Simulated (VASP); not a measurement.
Given:

```yaml
crystal:
  lattice:
    - [0.00000, 2.96465, 2.96465]
    - [2.96465, 0.00000, 2.96465]
    - [2.96465, 2.96465, 0.00000]
  atoms:
    - { symbol: Hg, position: [0.00000, 0.00000, 0.00000] }
    - { symbol: S, position: [0.25000, 0.25000, 0.25000] }
```

Level of theory: MS2 meta-GGA, VASP's PBE PAW potentials (set 64) (plane waves; VASP). Settings: 520 eV cut-off, 12×12×12 Γ-centred mesh, tetrahedra with Blöchl corrections, potentials Hg S.

Unless said otherwise, spin-orbit coupling is left out, though it shifts the bands of the heavy elements here.

Estimate the energy per atom (σ→0), band gap (over mesh and band path) with the smallest direct gap where there is one.

The band gap (over mesh and band path) is none (metal, semimetal or under 0.01 eV) and the energy per atom (σ→0) is 5.068 eV/atom.

The absolute energy has meaning only against runs of the same code, potentials and settings.

The compound is HgS in the zinc blende structure, metacinnabar; cinnabar is the stable form. It was relaxed first.
